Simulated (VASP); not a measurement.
# RbAg3 (Pm-3m) in VASP: a series of runs

Runs on RbAg3. Level: PBEsol. Tasks: single point.

All numbers are computed with VASP 6.6.1; they aren't measurements. Logs are shortened: lines on timing, memory, paths and dates and some standing lists are left out, and cuts for length are marked.

## Step 1: The cell of the first run

The structure is cubic, space group Pm-3m (No. 221). The conventional cell has a = 4.496 Å, b = 4.496 Å, c = 4.496 Å, α = 90.00°, β = 90.00°, γ = 90.00°. Within 4.2 Å of Rb (site symmetry m-3m) lie 12 Ag at 3.18 Å. Ag (site symmetry 4/mmm) has 4 Rb at 3.18 Å and 8 Ag at 3.18 Å within 4.2 Å.

## Step 2: Single point, PBEsol

INCAR

```
SYSTEM = RbAg3
PREC = Accurate
ENCUT = 500
EDIFF = 1E-6
ISMEAR = 0
SIGMA = 0.1
LREAL = .False.
LASPH = .True.
NELM = 120
ALGO = Normal
ISIF = 2
LWAVE = .False.
LCHARG = .True.
GGA = PS
LELF = .True.
LVHAR = .True.
NBANDS = 29
GGA_COMPAT = .False.
```

KPOINTS

```
regular mesh
0
Gamma
  4 4 4
  0 0 0
```

POSCAR

```
RbAg3
1.0
    4.4963123218      0.0000000000      0.0000000000
    0.0000000000      4.4963123218      0.0000000000
    0.0000000000      0.0000000000      4.4963123218
Rb Ag
1 3
Direct
    0.0000000000      0.0000000000      0.0000000000
    0.0000000000      0.5000000000      0.5000000000
    0.5000000000      0.0000000000      0.5000000000
    0.5000000000      0.5000000000      0.0000000000
```

Potentials or basis: VASP PAW PBE potentials, release 64 (Rb_sv, Ag).

On the command line:

```sh
cat potpaw_PBE.64/Rb_sv/POTCAR potpaw_PBE.64/Ag/POTCAR > POTCAR
mpirun -np 1 vasp_std > vasp.out
```

OUTCAR:

```text
SYSTEM = RbAg3
   PREC = Accurate
   ENCUT = 500
   EDIFF = 1E-6
   ISMEAR = 0
   LREAL = .False.
   LASPH = .True.
   NELM = 120
   ISIF = 2
   GGA = PS

 ion  position               nearest neighbor table
   1  0.000  0.000  0.000-   2 3.18   3 3.18   4 3.18   2 3.18   3 3.18   2 3.18   4 3.18   2 3.18
                             3 3.18   4 3.18   3 3.18   4 3.18
   2  0.000  0.500  0.500-   1 3.18   3 3.18   4 3.18   1 3.18   4 3.18   1 3.18   3 3.18   1 3.18
                             3 3.18   4 3.18   4 3.18   3 3.18
   3  0.500  0.000  0.500-   1 3.18   2 3.18   4 3.18   1 3.18   4 3.18   2 3.18   4 3.18   4 3.18
                             1 3.18   2 3.18   1 3.18   2 3.18
   4  0.500  0.500  0.000-   1 3.18   2 3.18   3 3.18   2 3.18   3 3.18   1 3.18   3 3.18   3 3.18
                             1 3.18   2 3.18   2 3.18   1 3.18

  LATTYP: Found a simple cubic cell.
 ALAT       =     4.4963123218

  Lattice vectors:

 A1 = (   4.4963123218,   0.0000000000,   0.0000000000)
 A2 = (   0.0000000000,   4.4963123218,   0.0000000000)
 A3 = (   0.0000000000,   0.0000000000,   4.4963123218)

Analysis of symmetry for initial positions (statically):
=====================================================================
 Subroutine PRICEL returns:
 Original cell was already a primitive cell.

 Routine SETGRP: Setting up the symmetry group for a
 simple cubic supercell.

 Subroutine GETGRP returns: Found 48 space group operations
 (whereof 48 operations were pure point group operations)
 out of a pool of 48 trial point group operations.

The static configuration has the point symmetry O_h .

Analysis of symmetry for dynamics (positions and initial velocities):
=====================================================================
 Subroutine PRICEL returns:
 Original cell was already a primitive cell.

 Routine SETGRP: Setting up the symmetry group for a
 simple cubic supercell.

 Subroutine GETGRP returns: Found 48 space group operations
 (whereof 48 operations were pure point group operations)
 out of a pool of 48 trial point group operations.

The dynamic configuration has the point symmetry O_h .

 Subroutine INISYM returns: Found 48 space group operations
 (whereof 48 operations are pure point group operations),
 and found     1 'primitive' translations

----------------------------------------------------------------------------------------

                                     Primitive cell

  volume of cell :      90.9012

  direct lattice vectors                    reciprocal lattice vectors
     4.496312322  0.000000000  0.000000000     0.222404479  0.000000000  0.000000000
     0.000000000  4.496312322  0.000000000     0.000000000  0.222404479  0.000000000
     0.000000000  0.000000000  4.496312322     0.000000000  0.000000000  0.222404479

  length of vectors
     4.496312322  4.496312322  4.496312322     0.222404479  0.222404479  0.222404479

  position of ions in fractional coordinates (direct lattice)
     0.000000000  0.000000000  0.000000000
     0.000000000  0.500000000  0.500000000
     0.500000000  0.000000000  0.500000000
     0.500000000  0.500000000  0.000000000

  ion indices of the primitive-cell ions
   primitive index   ion index
                 1           1
                 2           2
                 3           3
                 4           4

----------------------------------------------------------------------------------------

 KPOINTS: regular mesh

Automatic generation of k-mesh.
 Grid dimensions read from file:
 generate k-points for:    4    4    4

 Generating k-lattice:

  Cartesian coordinates                     Fractional coordinates (reciprocal lattice)
     0.055601120  0.000000000  0.000000000     0.250000000  0.000000000  0.000000000
     0.000000000  0.055601120  0.000000000     0.000000000  0.250000000  0.000000000
     0.000000000  0.000000000  0.055601120     0.000000000  0.000000000  0.250000000

  Length of vectors
     0.055601120  0.055601120  0.055601120

  Shift w.r.t. Gamma in fractional coordinates (k-lattice)
     0.000000000  0.000000000  0.000000000

 Subroutine IBZKPT returns following result:
 ===========================================

 Found     10 irreducible k-points:

 Following reciprocal coordinates:
            Coordinates               Weight
  0.000000  0.000000  0.000000      1.000000
  0.250000  0.000000  0.000000      6.000000
  0.500000  0.000000  0.000000      3.000000
  0.250000  0.250000  0.000000     12.000000
  0.500000  0.250000  0.000000     12.000000
  0.500000  0.500000  0.000000      3.000000
  0.250000  0.250000  0.250000      8.000000
  0.500000  0.250000  0.250000     12.000000
  0.500000  0.500000  0.250000      6.000000
  0.500000  0.500000  0.500000      1.000000
   k-points           NKPTS =     10   k-points in BZ     NKDIM =     10   number of bands    NBANDS=     29
   number of dos      NEDOS =    301   number of ions     NIONS =      4
   total plane-waves  NPLWV =  46656
   dimension x,y,z NGX =    36 NGY =   36 NGZ =   36
   dimension x,y,z NGXF=    72 NGYF=   72 NGZF=   72
   ions per type =               1   3
   NGX,Y,Z   is equivalent  to a cutoff of  13.31, 13.31, 13.31 a.u.
   NGXF,Y,Z  is equivalent  to a cutoff of  26.62, 26.62, 26.62 a.u.
 SYSTEM =  RbAg3
   PREC   = accura    normal or accurate (medium, high low for compatibility)
   ISTART =      0    job   : 0-new  1-cont  2-samecut
   ICHARG =      2    charge: 1-file 2-atom 10-const
   ISPIN  =      1    spin polarized calculation?
   LNONCOLLINEAR =      F non collinear calculations
   LSORBIT =      F    spin-orbit coupling
   LASPH  =      T    aspherical Exc in radial PAW
   ENCUT  =  500.0 eV  36.75 Ry    6.06 a.u.   8.20  8.20  8.20*2*pi/ulx,y,z
   NELM   =    120;   NELMIN=  2; NELMDL= -5     # of ELM steps
   EDIFF  = 0.1E-05   stopping-criterion for ELM
   LREAL  =      F    real-space projection
   EDIFFG = 0.1E-04   stopping-criterion for IOM
   NSW    =      0    number of steps for IOM
   IBRION =     -1    ionic relax: 0-MD 1-quasi-New 2-CG
   NFREE  =      0    steps in history (QN), initial steepest desc. (CG)
   ISIF   =      2    stress and relaxation
   ISYM   =      2    0-nonsym 1-usesym 2-fastsym
   POTIM  = 0.5000    time-step for ionic-motion
   TEBEG  =    0.0;   TEEND  =   0.0 temperature during run
   PSTRESS=    0.0 pullay stress
   NELECT =      42.0000    total number of electrons
   NUPDOWN=      -1.0000    fix difference up-down
   EMIN   =  10.00;   EMAX   =-10.00  energy-range for DOS
   EFERMI =   0.00;   METHOD = LEGACY
   ISMEAR =     0;   SIGMA  =   0.10  broadening in eV -4-tet -1-fermi 0-gaus
   EFERMI_NEDOS =   21; number of points for ismear=-14 and -15
   IALGO  =     38    algorithm
   IMIX   =      4    mixing-type and parameters
     AMIX     =   0.40;   BMIX     =  1.00
     AMIX_MAG =   1.60;   BMIX_MAG =  1.00
  volume/ion in A,a.u.               =      22.73       153.36
  Fermi-wavevector in a.u.,A,eV,Ry     =   1.265615  2.391665 21.793542  1.601780
  Thomas-Fermi vector in A             =   2.398858
   LORBIT       =      0    0 simple, 1 ext, 2 COOP (PROOUT), +10 PAW based schemes
   GGA     = PS    functional components
   LHFCALC =     F    Hartree Fock is set to
   AEXX    =    0.0000 exact exchange contribution
   IVDW    =     0    specifies the selected vdW correction
   LEPSILON=     F    determine dielectric tensor
   LRPA    =     F    only Hartree local field effects (RPA)
 non-spin polarized calculation
 Gauss-broadening in eV      SIGMA  =   0.10
  energy-cutoff  :      500.00
  volume of cell :       90.90
 maximum number of plane-waves:      2325
 NGX is ok and might be reduce to    36
   NGX = 17   NGY = 17   NGZ = 17

 number of electron      42.0000008 magnetization

 Free energy of the ion-electron system (eV)
  ---------------------------------------------------
  ext. energy  EPLUGINS =         0.00000000
  ---------------------------------------------------
  free energy    TOTEN  =        -8.79427035 eV

  energy without entropy =       -8.78619254  energy(sigma->0) =       -8.79023144

 E-fermi :   5.1748     XC(G=0): -10.6755

 val. band max:        5.1103207690   @ k =   0.5000   0.5000   0.2500
 cond. band min:       5.3277842453   @ k =   0.2500   0.2500   0.0000
 fundamental gap:      0.2174634764
 Fermi energy:         5.1747943679

 k-point     1 :       0.0000    0.0000    0.0000
  band No.  band energies     occupation
      1     -21.8138      2.00000
      2      -6.0879      2.00000
      3      -6.0879      2.00000
      4      -6.0879      2.00000
      5      -0.7372      2.00000
      6      -0.2042      2.00000
[... 21 lines left out ...]
     28      12.8176      0.00000
     29      13.1171      0.00000

 k-point     2 :       0.2500    0.0000    0.0000
  band No.  band energies     occupation
      1     -21.8074      2.00000
      2      -6.3044      2.00000
      3      -6.1087      2.00000
      4      -6.1087      2.00000
      5      -0.3286      2.00000
      6      -0.1214      2.00000
[... 21 lines left out ...]
     28      11.4426      0.00000
     29      12.7226      0.00000

 k-point     3 :       0.5000    0.0000    0.0000
  band No.  band energies     occupation
      1     -21.8010      2.00000
      2      -6.4986      2.00000
      3      -6.1292      2.00000
      4      -6.1292      2.00000
      5      -0.0137      2.00000
      6       0.0536      2.00000
[... 21 lines left out ...]
     28      11.8414      0.00000
     29      12.5960      0.00000

 k-point     4 :       0.2500    0.2500    0.0000
  band No.  band energies     occupation
      1     -21.8019      2.00000
      2      -6.3204      2.00000
      3      -6.2478      2.00000
      4      -6.1263      2.00000
      5      -0.1198      2.00000
      6       0.0294      2.00000
[... 21 lines left out ...]
     28      12.9623      0.00000
     29      13.1564      0.00000

 k-point     5 :       0.5000    0.2500    0.0000
  band No.  band energies     occupation
      1     -21.7964      2.00000
      2      -6.4463      2.00000
      3      -6.2648      2.00000
      4      -6.1436      2.00000
      5       0.1104      2.00000
      6       0.1800      2.00000
[... 21 lines left out ...]
     28      12.3226      0.00000
     29      12.3450      0.00000

 k-point     6 :       0.5000    0.5000    0.0000
  band No.  band energies     occupation
      1     -21.7919      2.00000
      2      -6.3926      2.00000
      3      -6.3926      2.00000
      4      -6.1579      2.00000
      5       0.1830      2.00000
      6       0.1830      2.00000
[... 21 lines left out ...]
     28      12.7209      0.00000
     29      12.7910      0.00000

 k-point     7 :       0.2500    0.2500    0.2500
  band No.  band energies     occupation
      1     -21.7973      2.00000
      2      -6.3315      2.00000
      3      -6.2283      2.00000
      4      -6.2283      2.00000
      5      -0.1273      2.00000
      6       0.0612      2.00000
[... 21 lines left out ...]
     28      12.1397      0.00000
     29      13.8324      0.00000

 k-point     8 :       0.5000    0.2500    0.2500
  band No.  band energies     occupation
      1     -21.7927      2.00000
      2      -6.3927      2.00000
      3      -6.2752      2.00000
      4      -6.2089      2.00000
      5      -0.0475      2.00000
      6       0.1769      2.00000
[... 21 lines left out ...]
     28      13.1284      0.00000
     29      13.2278      0.00000

 k-point     9 :       0.5000    0.5000    0.2500
  band No.  band energies     occupation
      1     -21.7890      2.00000
      2      -6.3376      2.00000
      3      -6.3376      2.00000
      4      -6.2198      2.00000
      5      -0.0184      2.00000
      6      -0.0011      2.00000
[... 21 lines left out ...]
     28      13.1856      0.00000
     29      14.3887      0.00000

 k-point    10 :       0.5000    0.5000    0.5000
  band No.  band energies     occupation
      1     -21.7862      2.00000
      2      -6.2808      2.00000
      3      -6.2808      2.00000
      4      -6.2808      2.00000
      5      -0.2158      2.00000
      6      -0.2158      2.00000
[... 21 lines left out ...]
     28      13.7376      0.00000
     29      13.7376      0.00000

------------------------ aborting loop because EDIFF is reached ----------------------------------------

  FORCE on cell =-STRESS in cart. coord.  units (eV):
  Direction    XX          YY          ZZ          XY          YZ          ZX
  --------------------------------------------------------------------------------------
  -------------------------------------------------------------------------------------
  Total        0.0448050      0.0448050      0.0448050      0.0000000     -0.0000000      0.0000000
  in kB        0.7897093      0.7897093      0.7897093      0.0000000     -0.0000000      0.0000000
  external PRESSURE =       0.7897093 kB  Pullay stress =       0.0000000 kB

 VOLUME and BASIS-vectors are now :
 -----------------------------------------------------------------------------
  energy-cutoff  :      500.00
  volume of cell :       90.90
      direct lattice vectors                 reciprocal lattice vectors
     4.496312322  0.000000000  0.000000000     0.222404479  0.000000000  0.000000000
     0.000000000  4.496312322  0.000000000     0.000000000  0.222404479  0.000000000
     0.000000000  0.000000000  4.496312322     0.000000000  0.000000000  0.222404479

 POSITION                                       TOTAL-FORCE (eV/Angst)
 -----------------------------------------------------------------------------------
      0.00000      0.00000      0.00000         0.000000      0.000000      0.000000
      0.00000      2.24816      2.24816         0.000000      0.000000      0.000000
      2.24816      0.00000      2.24816         0.000000      0.000000      0.000000
      2.24816      2.24816      0.00000         0.000000      0.000000      0.000000
 -----------------------------------------------------------------------------------
    total drift:                                0.000000      0.000000      0.000000

  FREE ENERGIE OF THE ION-ELECTRON SYSTEM (eV)
  ---------------------------------------------------
  free  energy   TOTEN  =        -8.7942703491 eV

  energy  without entropy=       -8.7861925357  energy(sigma->0) =       -8.79023144
```

Run time: 32 s. Hardware: 1 thread of AMD EPYC 7R43 (Zen 3), shared host; peak memory 0.16 GiB.

Results:

- Free energy: -8.7943 eV
- Pressure: 0.1 GPa
- Band gap on the k mesh: zero (bands 21 and 22 overlap by 2.54 eV)

Caveat: the PAW data sets were made with another functional, which shifts forces and pressure a little.

## Step 3: Single point, PBEsol

This run uses another cell than the first one, of 22.53 Å³/atom.

INCAR

```
PREC = Accurate
ENCUT = 500
EDIFF = 1E-6
ISMEAR = 0
SIGMA = 0.1
LREAL = F
LASPH = T
NELM = 120
ALGO = Normal
ISIF = 2
LWAVE = F
LCHARG = F
GGA = PS
NBANDS = 29
GGA_COMPAT = F
```

KPOINTS

```
regular mesh
0
Gamma
  5 5 5
```

POSCAR

```
RbAg3
1.0
    4.4833175266      0.0000000000      0.0000000000
    0.0000000000      4.4833175266      0.0000000000
    0.0000000000      0.0000000000      4.4833175266
Rb Ag
1 3
Direct
    0.0000000000      0.0000000000      0.0000000000
    0.0000000000      0.5000000000      0.5000000000
    0.5000000000      0.0000000000      0.5000000000
    0.5000000000      0.5000000000      0.0000000000
```

Potentials or basis: VASP PAW PBE potentials, release 64 (Rb_sv, Ag).

On the command line:

```sh
cat potpaw_PBE.64/Rb_sv/POTCAR potpaw_PBE.64/Ag/POTCAR > POTCAR
mpirun -np 1 vasp_std > vasp.out
```

It took 30 s on 1 thread of AMD EPYC 7R43 (Zen 3), shared host; peak memory 0.17 GiB.

The run converged. Its results:

- Free energy: -8.9426 eV
- Pressure: 0.9 GPa
- Band gap on the k mesh: zero (bands 21 and 22 overlap by 2.50 eV)

Levels at points of the mesh, in eV from the Fermi level:
| k point | band 17 | band 18 | band 19 | band 20 | band 21 | band 22 | band 23 | band 24 |
| --- | --- | --- | --- | --- | --- | --- | --- | --- |
| (0.00, 0.00, 0.00) | -3.74 | -3.48 | -3.48 | -3.48 | 2.27 | 2.27 | 2.42 | 2.42 |

Caveat: the PAW data sets were made with another functional, which shifts forces and pressure a little.

(Part 1 of 2 ends here.)
